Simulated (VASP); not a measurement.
OSZICAR of a VASP run on GaIn3P4 (ordered alloy cell):

OSZICAR:
```
       N       E                     dE             d eps       ncg     rms          rms(c)
DAV:   1     0.105446732913E+04    0.10545E+04   -0.41139E+00  1206   0.188E+01    0.306E+00
DAV:   2     0.105366050407E+04   -0.80683E+00   -0.71259E+00   860   0.163E+01    0.642E+00
DAV:   3     0.105398076917E+04    0.32027E+00   -0.32064E-01   943   0.358E+00    0.584E+00
DAV:   4     0.105405937050E+04    0.78601E-01   -0.20782E-02  1333   0.694E-01    0.596E+00
DAV:   5     0.105413439172E+04    0.75021E-01   -0.12790E-03  1074   0.203E-01    0.576E+00
DAV:   6     0.105713071281E+04    0.29963E+01   -0.78520E-01   920   0.406E+00    0.481E+00
DAV:   7     0.105728280712E+04    0.15209E+00   -0.14227E-01   944   0.179E+00    0.445E+00
DAV:   8     0.105732395339E+04    0.41146E-01   -0.55137E-03  1221   0.388E-01    0.493E+00
DAV:   9     0.105748049346E+04    0.15654E+00   -0.12673E-02  1114   0.106E+00    0.305E+00
DAV:  10     0.105746031053E+04   -0.20183E-01   -0.11845E-02  1144   0.485E-01    0.179E+00
DAV:  11     0.105749280704E+04    0.32497E-01   -0.75895E-03  1132   0.479E-01    0.682E-01
DAV:  12     0.105765914442E+04    0.16634E+00   -0.60849E-03   908   0.504E-01    0.775E-01
DAV:  13     0.105763333748E+04   -0.25807E-01   -0.16999E-03   991   0.326E-01    0.614E-01
DAV:  14     0.105757281416E+04   -0.60523E-01   -0.80009E-04  1084   0.252E-01    0.470E-01
DAV:  15     0.105746193733E+04   -0.11088E+00   -0.84959E-04  1170   0.158E-01    0.233E-01
DAV:  16     0.105743905988E+04   -0.22877E-01   -0.10103E-03  1027   0.127E-01    0.290E-01
DAV:  17     0.105742677827E+04   -0.12282E-01   -0.86676E-05  1042   0.484E-02    0.142E-01
DAV:  18     0.105744065763E+04    0.13879E-01   -0.20176E-05   823   0.340E-02    0.845E-02
DAV:  19     0.105745004837E+04    0.93907E-02   -0.88030E-06   876   0.223E-02    0.884E-02
DAV:  20     0.105745245415E+04    0.24058E-02   -0.15085E-05  1040   0.289E-02    0.431E-02
DAV:  21     0.105744987073E+04   -0.25834E-02   -0.10530E-05   756   0.159E-02    0.165E-02
DAV:  22     0.105745166610E+04    0.17954E-02   -0.52076E-06   834   0.120E-02    0.934E-03
DAV:  23     0.105745463089E+04    0.29648E-02   -0.21451E-06   721   0.760E-03    0.623E-03
DAV:  24     0.105745522536E+04    0.59447E-03   -0.31163E-07   502   0.504E-03    0.833E-03
DAV:  25     0.105745504422E+04   -0.18114E-03   -0.18925E-07   493   0.388E-03    0.333E-03
DAV:  26     0.105745543174E+04    0.38753E-03   -0.72829E-08   493   0.247E-03    0.171E-03
DAV:  27     0.105745557007E+04    0.13832E-03   -0.61381E-08   487   0.179E-03    0.131E-03
DAV:  28     0.105745570495E+04    0.13489E-03   -0.31856E-08   484   0.171E-03    0.144E-03
DAV:  29     0.105745567825E+04   -0.26708E-04   -0.24935E-08   484   0.109E-03    0.132E-03
DAV:  30     0.105745569684E+04    0.18595E-04   -0.84439E-09   484   0.694E-04    0.129E-03
DAV:  31     0.105745566394E+04   -0.32898E-04   -0.46874E-09   481   0.424E-04    0.164E-03
DAV:  32     0.105745568947E+04    0.25531E-04   -0.31166E-09   475   0.389E-04    0.153E-03
DAV:  33     0.105745565628E+04   -0.33196E-04   -0.23295E-09   472   0.388E-04    0.124E-03
DAV:  34     0.105745565958E+04    0.33056E-05   -0.17000E-09   475   0.268E-04    0.127E-03
DAV:  35     0.105745563294E+04   -0.26644E-04   -0.11805E-09   472   0.240E-04    0.110E-03
DAV:  36     0.105745562327E+04   -0.96721E-05   -0.89931E-10   475   0.211E-04    0.707E-04
DAV:  37     0.105745563217E+04    0.89051E-05   -0.74275E-10   472   0.178E-04    0.563E-04
DAV:  38     0.105745561526E+04   -0.16914E-04   -0.49365E-10   466   0.157E-04    0.467E-04
DAV:  39     0.105745560437E+04   -0.10893E-04   -0.36608E-10   466   0.137E-04    0.172E-04
DAV:  40     0.105745562067E+04    0.16302E-04   -0.32062E-10   466   0.143E-04    0.823E-05
DAV:  41     0.105745562313E+04    0.24651E-05   -0.22637E-10   466   0.970E-05    0.629E-05
DAV:  42     0.105745562733E+04    0.41982E-05   -0.17874E-10   457   0.788E-05    0.439E-05
DAV:  43     0.105745562859E+04    0.12597E-05   -0.13290E-10   457   0.707E-05    0.550E-05
DAV:  44     0.105745562884E+04    0.24882E-06   -0.11340E-10   457   0.629E-05
   1 F= 0.10574556E+04 E0= 0.10574556E+04  d E =-.123950E-11
```

Q: Which electronic solver shows in the log?

A: It is blocked Davidson (ALGO = Normal, or the opening steps of other solvers). The INCAR had ALGO = Normal.

Q: Can the final energy be trusted as converged?

A: Self-consistency was reached. It stopped with EDIFF = 1E-6, NELM = 200 (modified Becke-Johnson potential (mBJ), plane waves, VASP's PBE PAW potentials (set 64)). mBJ is a potential without an energy functional, so only the levels count.

The cell's shape comes from a PBE relaxation.
